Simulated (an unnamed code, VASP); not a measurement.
# Cross-check of GeSe2 between VASP and the unnamed code

Wanted: the spread between two codes on one cell, functional and k mesh. The cell is taken from a series of runs on this material, whose earlier steps may have relaxed, scaled, displaced or heated it; both programs get it as it stands.

Calculated with the unnamed code; plane waves, with VASP 6.6.1 beside it; PBE.

## 1. Set-up

The cell holds 3 atoms: 1 Ge and 2 Se. Cell: a = 3.499 Å, b = 3.499 Å, c = 30.460 Å, α = 90.0°, β = 90.0°, γ = 120.0°. Vacuum lies along c.

Coordinates:

```xyz
3
Lattice="3.4988 0.0000 0.0000 -1.7494 3.0300 0.0000 0.0000 0.0000 30.4600" Properties=species:S:1:pos:R:3
Ge    0.0000    2.0200   10.0000
Se    1.7494    1.0100   11.6934
Se    1.7494    1.0100    8.3066
```

## 2. VASP: zone-centre phonons, PBE

Second derivatives magnify differences that forces hide, and they need a tight electronic threshold.

Lines of VASP's logs that name or quote its potential files are left out.

Input file INCAR:

```
SYSTEM = GeSe2
PREC = Accurate
ENCUT = 500
EDIFF = 1E-08
NELM = 120
ISMEAR = 1
SIGMA = 0.2
LREAL = .FALSE.
ALGO = Normal
GGA = PE
NBANDS = 19
LORBIT = 11
LWAVE = .FALSE.
LCHARG = .FALSE.
ISIF = 2
IBRION = 8
LASPH = .TRUE.
GGA_COMPAT = .FALSE.
NELMDL = -8
KPAR = 2
```

Input file POSCAR:

```
GeSe2
1.0
    3.4987915702      0.0000000000      0.0000000000
   -1.7493957851      3.0300423824      0.0000000000
    0.0000000000      0.0000000000     30.4600000000
Ge Se
1 2
Direct
    0.3333333333      0.6666666667      0.3282994091
    0.6666666666      0.3333333334      0.3838938912
    0.6666666666      0.3333333334      0.2727049269
```

Input file KPOINTS:

```
Automatic mesh
0
Gamma
15 15 1
0 0 0
```

Potentials, in the order of the species: Ge_d and Se (PBE family, release 64).

The run is started by

```
mpirun -np 2 vasp_std
```

Numbers of over 12 decimals in the logs are rounded to 6 here.

The program printed:

```text
[banner, memory and clock lines left out]
running    2 mpi-ranks, on    1 nodes
 distrk:  each k-point on    1 cores,    2 groups
 distr:  one band on    1 cores,    1 groups

 POSCAR found type information on POSCAR GeSe
 POSCAR found :  2 types and       3 ions
 LDA part: xc-table for (Slater+PW92), standard interpolation
 POSCAR, INCAR and KPOINTS ok, starting setup
 FFT: planning ... GRIDC
 FFT: planning ... GRID_SOFT
 FFT: planning ... GRID
 WAVECAR not read
 entering main loop
       N       E                     dE             d eps       ncg     rms          rms(c)
DAV:   1     0.183889694992E+03    0.18389E+03   -0.10752E+04  1130   0.120E+03
DAV:   2     0.140531292818E+02   -0.16984E+03   -0.16381E+03  1325   0.236E+02
DAV:   3    -0.103144687999E+02   -0.24368E+02   -0.24233E+02  1365   0.107E+02
DAV:   4    -0.111261107154E+02   -0.81164E+00   -0.80879E+00  1435   0.245E+01
DAV:   5    -0.111642998315E+02   -0.38189E-01   -0.38186E-01  1532   0.506E+00
DAV:   6    -0.111646573028E+02   -0.35747E-03   -0.35747E-03  1452   0.443E-01
DAV:   7    -0.111646843774E+02   -0.27075E-04   -0.27074E-04  1558   0.118E-01
DAV:   8    -0.111646847800E+02   -0.40255E-06   -0.40262E-06  1482   0.116E-02    0.437E+00
DAV:   9    -0.110403189802E+02    0.12437E+00   -0.26258E-01  1517   0.547E+00    0.271E+00
DAV:  10    -0.110204702015E+02    0.19849E-01   -0.12027E-01  1147   0.181E+00    0.280E-01
DAV:  11    -0.110201985324E+02    0.27167E-03   -0.10133E-02  1156   0.841E-01    0.184E-01
DAV:  12    -0.110201155164E+02    0.83016E-04   -0.68470E-04  1303   0.173E-01    0.768E-02
DAV:  13    -0.110201254298E+02   -0.99134E-05   -0.25892E-04  1312   0.996E-02    0.259E-02
DAV:  14    -0.110201509857E+02   -0.25556E-04   -0.55774E-05  1206   0.485E-02    0.132E-02
[...]
DAV:  20    -0.110203511880E+02   -0.78993E-05   -0.14499E-07  1094   0.110E-03    0.771E-04
DAV:  21    -0.110203535815E+02   -0.23935E-05   -0.28728E-08  1143   0.840E-04    0.237E-04
DAV:  22    -0.110203548635E+02   -0.12820E-05   -0.38639E-08  1063   0.539E-04    0.192E-04
DAV:  23    -0.110203553920E+02   -0.52851E-06   -0.20996E-09  1076   0.270E-04    0.144E-04
DAV:  24    -0.110203560051E+02   -0.61310E-06   -0.71041E-09   879   0.250E-04    0.460E-05
DAV:  25    -0.110203561134E+02   -0.10829E-06    0.11592E-09  1124   0.120E-04    0.670E-05
DAV:  26    -0.110203562016E+02   -0.88186E-07    0.11944E-09  1032   0.958E-05    0.124E-05
DAV:  27    -0.110203562082E+02   -0.66734E-08    0.16870E-09   921   0.463E-05
   1 F= -.11020356E+02 E0= -.11021989E+02  d E =0.489920E-02
 Linear response reoptimize wavefunctions to high precision
DAV:   1    -0.110203562156E+02   -0.73378E-08    0.16808E-09   968   0.341E-05
DAV:   2    -0.110203562155E+02    0.20009E-10    0.17076E-09   777   0.190E-05
DAV:   3    -0.110203562156E+02   -0.80036E-10    0.17156E-09   675   0.139E-05
 Linear response DOF=           4
 Linear response progress:
  Degree of freedom:   1/  4
       N       E                     dE             d eps       ncg     rms          rms(c)
RMM:   1    -0.183153181819E+00   -0.18315E+00    0.67050E+00  4865   0.541E+01
RMM:   2    -0.189041187863E+00   -0.58880E-02   -0.98635E-03  7961   0.733E-01    0.516E-02
RMM:   3    -0.188986397127E+00    0.54791E-04   -0.59012E-04  8392   0.214E-01    0.317E-02
RMM:   4    -0.188732722512E+00    0.25367E-03   -0.72976E-05  8557   0.897E-02    0.318E-03
RMM:   5    -0.188735618461E+00   -0.28959E-05   -0.98352E-06  9144   0.340E-02    0.166E-03
RMM:   6    -0.188745141266E+00   -0.95228E-05   -0.19817E-06  9303   0.133E-02    0.503E-04
RMM:   7    -0.188748538684E+00   -0.33974E-05   -0.16080E-07  9398   0.497E-03    0.214E-04
RMM:   8    -0.188748640886E+00   -0.10220E-06   -0.11232E-07  9301   0.224E-03    0.329E-05
RMM:   9    -0.188748901349E+00   -0.26046E-06   -0.11867E-07  9537   0.907E-04    0.233E-05
RMM:  10    -0.188749033300E+00   -0.13195E-06   -0.28850E-08  9418   0.432E-04    0.400E-06
RMM:  11    -0.188749076662E+00   -0.43362E-07   -0.35559E-08  9763   0.209E-04    0.499E-06
RMM:  12    -0.188749142890E+00   -0.66228E-07   -0.18584E-08  9711   0.109E-04    0.164E-06
RMM:  13    -0.188749118794E+00    0.24095E-07   -0.14286E-08  9169   0.585E-05    0.263E-06
RMM:  14    -0.188749143636E+00   -0.24842E-07   -0.11905E-08  9127   0.335E-05    0.890E-07
RMM:  15    -0.188749144031E+00   -0.39528E-09   -0.81213E-09  6872   0.202E-05    0.105E-06
 first order change of Fermi-energy  -0.21943E-04
 force on displaced ion       1 direction 1 :  -3.327  -0.000   0.000
 Linear response progress:
  Degree of freedom:   2/  4
       N       E                     dE             d eps       ncg     rms          rms(c)
RMM:   1    -0.211132424171E+00   -0.21113E+00    0.62755E+00  1183   0.543E+01
RMM:   2    -0.216885063161E+00   -0.57526E-02   -0.11498E-02  1847   0.758E-01    0.108E-01
RMM:   3    -0.216654483301E+00    0.23058E-03   -0.74053E-04  1977   0.237E-01    0.708E-02
RMM:   4    -0.216497982276E+00    0.15650E-03   -0.25812E-04  2054   0.112E-01    0.396E-02
RMM:   5    -0.216324913824E+00    0.17307E-03   -0.59925E-05  2041   0.588E-02    0.863E-03
RMM:   6    -0.216340946069E+00   -0.16032E-04   -0.11814E-05  2208   0.212E-02    0.352E-03
RMM:   7    -0.216370475023E+00   -0.29529E-04    0.24669E-06  2148   0.853E-03    0.919E-04
RMM:   8    -0.216372829204E+00   -0.23542E-05    0.41164E-07  2188   0.399E-03    0.517E-04
RMM:   9    -0.216373880536E+00   -0.10513E-05    0.27088E-07  2197   0.200E-03    0.136E-04
RMM:  10    -0.216375259691E+00   -0.13792E-05   -0.29198E-07  2229   0.113E-03    0.924E-05
RMM:  11    -0.216375195268E+00    0.64423E-07    0.56605E-07  2147   0.686E-04    0.549E-05
RMM:  12    -0.216375350479E+00   -0.15521E-06   -0.31436E-07  2201   0.461E-04    0.285E-05
RMM:  13    -0.216375090304E+00    0.26017E-06   -0.10437E-07  2191   0.296E-04    0.193E-05
RMM:  14    -0.216375182186E+00   -0.91881E-07   -0.12836E-07  2305   0.195E-04    0.886E-06
RMM:  15    -0.216375265678E+00   -0.83492E-07   -0.58558E-08  2246   0.150E-04    0.445E-06
RMM:  16    -0.216375319874E+00   -0.54196E-07   -0.43005E-08  2248   0.927E-05    0.206E-06
RMM:  17    -0.216375332009E+00   -0.12135E-07   -0.35962E-08  2332   0.528E-05    0.155E-06
RMM:  18    -0.216375335316E+00   -0.33068E-08   -0.13995E-08  2219   0.389E-05    0.122E-06
 first order change of Fermi-energy   0.39079E-03
 force on displaced ion       1 direction 3 :   0.000   0.000  -5.227
 Linear response progress:
  Degree of freedom:   3/  4
       N       E                     dE             d eps       ncg     rms          rms(c)
RMM:   1    -0.738345742014E-01   -0.73835E-01    0.44607E-02  9578   0.128E+00
RMM:   2    -0.736119533275E-01    0.22262E-03   -0.38677E-03  7497   0.328E-01    0.818E-02
RMM:   3    -0.738437710427E-01   -0.23182E-03   -0.15775E-04  7801   0.728E-02    0.439E-02
RMM:   4    -0.741437494074E-01   -0.29998E-03   -0.42534E-05  8529   0.402E-02    0.601E-03
RMM:   5    -0.741518571375E-01   -0.81077E-05   -0.18457E-06  8849   0.862E-03    0.212E-03
RMM:   6    -0.741476385189E-01    0.42186E-05   -0.24818E-07  8838   0.248E-03    0.824E-04
RMM:   7    -0.741518616285E-01   -0.42231E-05   -0.13516E-07  8947   0.934E-04    0.245E-04
RMM:   8    -0.741526948845E-01   -0.83326E-06    0.10155E-08  8949   0.299E-04    0.108E-04
RMM:   9    -0.741532545432E-01   -0.55966E-06   -0.59637E-08  8840   0.134E-04    0.391E-05
RMM:  10    -0.741531752529E-01    0.79290E-07   -0.56420E-08  8884   0.768E-05    0.846E-06
RMM:  11    -0.741532250175E-01   -0.49765E-07   -0.25212E-08  9410   0.205E-05    0.460E-06
RMM:  12    -0.741532597500E-01   -0.34732E-07    0.27769E-09  8853   0.930E-06    0.102E-06
RMM:  13    -0.741532641284E-01   -0.43784E-08    0.30284E-09  7274   0.217E-06    0.344E-07
 first order change of Fermi-energy  -0.67644E-05
 force on displaced ion       2 direction 1 :   0.080   0.002  -0.000
 Linear response progress:
  Degree of freedom:   4/  4
       N       E                     dE             d eps       ncg     rms          rms(c)
RMM:   1    -0.123492680807E+00   -0.12349E+00    0.58757E-02  2128   0.152E+00
RMM:   2    -0.121551717676E+00    0.19410E-02   -0.60328E-03  1925   0.368E-01    0.909E-02
RMM:   3    -0.121582838145E+00   -0.31120E-04   -0.13773E-04  2019   0.676E-02    0.540E-02
RMM:   4    -0.121624975746E+00   -0.42138E-04   -0.98212E-05  2022   0.378E-02    0.380E-02
RMM:   5    -0.121622049784E+00    0.29260E-05   -0.21347E-05  2041   0.219E-02    0.754E-03
RMM:   6    -0.121635803935E+00   -0.13754E-04   -0.76443E-07  1957   0.670E-03    0.246E-03
RMM:   7    -0.121634860596E+00    0.94334E-06   -0.29757E-07  2085   0.281E-03    0.505E-04
RMM:   8    -0.121635494987E+00   -0.63439E-06   -0.87272E-08  1952   0.147E-03    0.283E-04
RMM:   9    -0.121637361459E+00   -0.18665E-05   -0.93724E-08  2092   0.820E-04    0.143E-04
RMM:  10    -0.121638603517E+00   -0.12421E-05   -0.60358E-08  2003   0.625E-04    0.857E-05
RMM:  11    -0.121639325432E+00   -0.72192E-06   -0.30785E-08  2092   0.380E-04    0.583E-05
RMM:  12    -0.121639707506E+00   -0.38207E-06    0.70206E-09  2042   0.259E-04    0.240E-05
RMM:  13    -0.121639800442E+00   -0.92936E-07    0.76151E-08  2155   0.141E-04    0.149E-05
RMM:  14    -0.121639786334E+00    0.14108E-07    0.91080E-09  2200   0.911E-05    0.725E-06
RMM:  15    -0.121639813428E+00   -0.27094E-07    0.60651E-08  2174   0.485E-05    0.344E-06
RMM:  16    -0.121639836777E+00   -0.23349E-07    0.22413E-08  2203   0.304E-05    0.243E-06
RMM:  17    -0.121639848597E+00   -0.11820E-07    0.18103E-08  2162   0.166E-05    0.119E-06
RMM:  18    -0.121639846386E+00    0.22106E-08    0.36897E-09  2068   0.119E-05    0.764E-07
 first order change of Fermi-energy  -0.51246E+00
 force on displaced ion       2 direction 3 :  -0.000   0.000  -5.945
 Linear response finished
```

Parts of OUTCAR (step 2):

```text
ion  position               nearest neighbor table
   1  0.333  0.667  0.328-   2 2.64   2 2.64   2 2.64   3 2.64   3 2.64   3 2.64
   2  0.667  0.333  0.384-   1 2.64   1 2.64   1 2.64
   3  0.667  0.333  0.273-   1 2.64   1 2.64   1 2.64

  LATTYP: Found a hexagonal cell.
 ALAT       =     3.4987915702
 C/A-ratio  =     8.7058629784

 Subroutine GETGRP returns: Found 12 space group operations
 (whereof  6 operations were pure point group operations)

The static configuration has the point symmetry C_3v.
 The point group associated with its full space group is D_3h.

 Found     27 irreducible k-points:

   k-points           NKPTS =     27   k-points in BZ     NKDIM =     27   number of bands    NBANDS=     19

   dimension x,y,z NGX =    28 NGY =   28 NGZ =  224
   dimension x,y,z NGXF=    56 NGYF=   56 NGZF=  448

   ENCUT  =  500.0 eV  36.75 Ry    6.06 a.u.   6.38  6.38 55.54*2*pi/ulx,y,z

   NELECT =      26.0000    total number of electrons

 k-points in reciprocal lattice and weights: Automatic mesh
   0.00000000  0.00000000  0.00000000       0.004
   0.06666667 -0.00000000  0.00000000       0.027
   0.13333333  0.00000000  0.00000000       0.027
   0.20000000 -0.00000000  0.00000000       0.027
   0.26666667  0.00000000  0.00000000       0.027
   0.33333333  0.00000000  0.00000000       0.027
   0.40000000  0.00000000  0.00000000       0.027
   0.46666667  0.00000000  0.00000000       0.027
   0.06666667  0.06666667  0.00000000       0.027
[...]
0.33333333  0.26666667  0.00000000       0.053
   0.33333333  0.33333333  0.00000000       0.009

 average (electrostatic) potential at core
       1 -83.0714       2 -61.6698       3 -61.6698

  Total        0.5902295      0.5902295      0.0362413      0.0000000      0.0000000     -0.0000000
  in kB        2.9284299      2.9284299      0.1798116      0.0000000      0.0000000     -0.0000000
  external PRESSURE =       2.0122238 kB  Pullay stress =       0.0000000 kB

  energy-cutoff  :      500.00
  volume of cell :      322.92
      direct lattice vectors                 reciprocal lattice vectors
     3.498791570  0.000000000  0.000000000     0.285812967  0.165014193  0.000000000
    -1.749395785  3.030042382  0.000000000     0.000000000  0.330028387  0.000000000
     0.000000000  0.000000000 30.460000000     0.000000000  0.000000000  0.032829941

 POSITION                                       TOTAL-FORCE (eV/Angst)
 -----------------------------------------------------------------------------------
     -0.00000      2.02003     10.00000        -0.000000      0.000000     -0.000000
      1.74940      1.01001     11.69341         0.000000     -0.000000      0.015674
      1.74940      1.01001      8.30659        -0.000000      0.000000     -0.015674
 -----------------------------------------------------------------------------------
    total drift:                               -0.000000      0.000000     -0.000119

 Eigenvectors and eigenvalues of the dynamical matrix
 ----------------------------------------------------

   1 f  =    5.350371 THz    33.617371 2PiTHz  178.469159 cm-1    22.127346 meV
             X         Y         Z           dx          dy          dz
     -0.000000  2.020028 10.000000     0.000000   -0.000000   -0.000000
      1.749396  1.010014 11.693408    -0.000000   -0.000000   -0.707107
      1.749396  1.010014  8.306592    -0.000000   -0.000000    0.707107

   2 f  =    5.076254 THz    31.895046 2PiTHz  169.325614 cm-1    20.993691 meV
             X         Y         Z           dx          dy          dz
     -0.000000  2.020028 10.000000     0.000000   -0.000000    0.826306
      1.749396  1.010014 11.693408    -0.000000   -0.000000   -0.398257
      1.749396  1.010014  8.306592    -0.000000   -0.000000   -0.398257

   3 f  =    4.059110 THz    25.504142 2PiTHz  135.397346 cm-1    16.787124 meV
             X         Y         Z           dx          dy          dz
     -0.000000  2.020028 10.000000    -0.000002   -0.824415    0.000000
      1.749396  1.010014 11.693408     0.000001    0.400212    0.000000
      1.749396  1.010014  8.306592     0.000001    0.400212   -0.000000

   4 f  =    4.059110 THz    25.504142 2PiTHz  135.397346 cm-1    16.787124 meV
             X         Y         Z           dx          dy          dz
     -0.000000  2.020028 10.000000     0.824415   -0.000002   -0.000000
      1.749396  1.010014 11.693408    -0.400212    0.000001    0.000000
      1.749396  1.010014  8.306592    -0.400212    0.000001    0.000000

   5 f/i=    0.012271 THz     0.077102 2PiTHz    0.409325 cm-1     0.050750 meV
             X         Y         Z           dx          dy          dz
     -0.000000  2.020028 10.000000     0.000000    0.000000   -0.563221
      1.749396  1.010014 11.693408     0.000000    0.000000   -0.584287
      1.749396  1.010014  8.306592     0.000000    0.000000   -0.584287

   6 f/i=    0.023410 THz     0.147089 2PiTHz    0.780869 cm-1     0.096815 meV
             X         Y         Z           dx          dy          dz
     -0.000000  2.020028 10.000000    -0.563442    0.053602   -0.000000
      1.749396  1.010014 11.693408    -0.580329    0.055209   -0.000000
      1.749396  1.010014  8.306592    -0.580329    0.055209   -0.000000

   7 f/i=    0.023410 THz     0.147089 2PiTHz    0.780869 cm-1     0.096815 meV
             X         Y         Z           dx          dy          dz
     -0.000000  2.020028 10.000000     0.053602    0.563442    0.000000
      1.749396  1.010014 11.693408     0.055209    0.580329    0.000000
      1.749396  1.010014  8.306592     0.055209    0.580329    0.000000

   8 f/i=    2.403060 THz    15.098872 2PiTHz   80.157459 cm-1     9.938254 meV
             X         Y         Z           dx          dy          dz
     -0.000000  2.020028 10.000000     0.000000    0.000000   -0.000000
      1.749396  1.010014 11.693408    -0.707107    0.000003   -0.000000
      1.749396  1.010014  8.306592     0.707107   -0.000003    0.000000

   9 f/i=    2.403060 THz    15.098872 2PiTHz   80.157459 cm-1     9.938254 meV
             X         Y         Z           dx          dy          dz
     -0.000000  2.020028 10.000000     0.000000   -0.000000   -0.000000
      1.749396  1.010014 11.693408     0.000003    0.707107   -0.000000
      1.749396  1.010014  8.306592    -0.000003   -0.707107   -0.000000

 ELASTIC MODULI CONTR FROM IONIC RELAXATION (kBar)
 Direction    XX          YY          ZZ          XY          YZ          ZX
 --------------------------------------------------------------------------------
 XX         -16.8062    -15.1289    -64.6626      0.0000      0.0000      0.0000
 YY         -15.1289    -16.8062    -64.6626     -0.0000      0.0000     -0.0000
 ZZ         -64.6626    -64.6626   -261.8594      0.0000      0.0000     -0.0000
 XY           0.0000     -0.0000      0.0000     -0.8387      0.0000      0.0000
 YZ           0.0000      0.0000      0.0000      0.0000     -0.0000     -0.0000
 ZX           0.0000     -0.0000     -0.0000      0.0000     -0.0000      0.0000
 --------------------------------------------------------------------------------
```

[end of part 1 of 2]

[Lines on the potential files, build, host, timing and source positions are cut from VASP's logs without a mark.]

[Logs are printed without paths, hosts, clocks, repeated set-up lines and the standing remarks that a program may print on its own settings, such as how far it seeks lower states.]

[Hosts, paths, dates, database ids (printed as entryN), source tags and the programs' standing remarks are cut or masked in the printed files.]

[VASP runs that did not converge can be left out without a line of their own.]
